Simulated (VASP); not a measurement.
All values below come from PBEsol GGA, VASP's PBE PAW potentials (set 64) (plane waves; VASP).

VASP ran on this input.

KPOINTS:
```
Automatic mesh
0
Gamma
7 7 7
0 0 0
```

### POSCAR
```
SrTe
1
    0.0000000000     3.1071180305     3.1071180305
    3.1071180305     0.0000000000     3.1071180305
    3.1071180305     3.1071180305     0.0000000000
Sr Te
1 1
Direct
  0.0000000000   0.0000000000   0.0000000000
  0.5000000000   0.5000000000   0.5000000000
```

### INCAR
```
# general
SYSTEM  = SrTe
PREC    = Accurate
ENCUT   = 500
LREAL   = .FALSE.
LASPH   = .TRUE.

# electronic loop
EDIFF   = 1E-6
NELM    = 100
ALGO    = Normal
LMAXMIX = 4

# smearing
ISMEAR  = 0
SIGMA   = 0.05

# functional
GGA     = PS

# ions
IBRION  = 2
NSW     = 40
ISIF    = 3
EDIFFG  = -0.02
PSTRESS = 100

# output
LWAVE   = .FALSE.
LCHARG  = .FALSE.
```

POTCAR, in this order: Sr_sv Te (PBE.64 set). Program: vasp_std.

The resulting files:

OSZICAR:
```
       N       E                     dE             d eps       ncg     rms          rms(c)
DAV:   1     0.712185381163E+02    0.71219E+02   -0.71411E+03   480   0.115E+03
DAV:   2    -0.478288004611E+01   -0.76001E+02   -0.71323E+02   564   0.211E+02
DAV:   3    -0.841846976965E+01   -0.36356E+01   -0.36125E+01   660   0.427E+01
DAV:   4    -0.859803674986E+01   -0.17957E+00   -0.17945E+00   724   0.858E+00
DAV:   5    -0.860101513470E+01   -0.29784E-02   -0.29782E-02   640   0.108E+00    0.240E+01
DAV:   6    -0.852127364030E+01    0.79741E-01   -0.10448E-01   588   0.221E+00    0.142E+01
DAV:   7    -0.850833255836E+01    0.12941E-01   -0.12448E-01   632   0.274E+00    0.655E-01
DAV:   8    -0.850691668980E+01    0.14159E-02   -0.14199E-02   588   0.687E-01    0.228E-01
DAV:   9    -0.850703085250E+01   -0.11416E-03   -0.60616E-04   624   0.193E-01    0.561E-02
DAV:  10    -0.850705529746E+01   -0.24445E-04   -0.42474E-05   712   0.463E-02    0.194E-02
DAV:  11    -0.850706062256E+01   -0.53251E-05   -0.49191E-06   612   0.197E-02    0.904E-03
DAV:  12    -0.850706056956E+01    0.52993E-07   -0.37248E-07   428   0.458E-03
   1 F= -.47625706E+01 E0= -.47625706E+01  d E =-.476257E+01
```

File OUTCAR:
```
------------------------ aborting loop because EDIFF is reached ----------------------------------------
  FORCE on cell =-STRESS in cart. coord.  units (eV):
  Direction    XX          YY          ZZ          XY          YZ          ZX
  --------------------------------------------------------------------------------------
  Total        3.7190280      3.7190280      3.7190280      0.0000000      0.0000000     -0.0000000
  in kB       99.3200173     99.3200173     99.3200173      0.0000000      0.0000000     -0.0000000
  external PRESSURE =      -0.6799827 kB  Pullay stress =     100.0000000 kB
  volume of cell :       59.99
      direct lattice vectors                 reciprocal lattice vectors
     0.000000000  3.107118031  3.107118031    -0.160920826  0.160920826  0.160920826
     3.107118031  0.000000000  3.107118031     0.160920826 -0.160920826  0.160920826
     3.107118031  3.107118031  0.000000000     0.160920826  0.160920826 -0.160920826
 POSITION                                       TOTAL-FORCE (eV/Angst)
 -----------------------------------------------------------------------------------
      0.00000      0.00000      0.00000        -0.000000     -0.000000      0.000000
      3.10712      3.10712      3.10712         0.000000      0.000000     -0.000000
 -----------------------------------------------------------------------------------
    total drift:                                0.000000     -0.000000     -0.000000
  FREE ENERGIE OF THE ION-ELECTRON SYSTEM (eV)
  ---------------------------------------------------
  free  energy   TOTEN  =        -8.5070605696 eV

  energy  without entropy=       -8.5070605696  energy(sigma->0) =       -8.50706057
  enthalpy is  TOTEN    =        -4.7625706413 eV   P V=        3.7444899282

 reached required accuracy - stopping structural energy minimisation
```
(Selected blocks of OUTCAR.)

The compound is SrTe in the rock salt structure. It was relaxed first under an external pressure of 10 GPa.
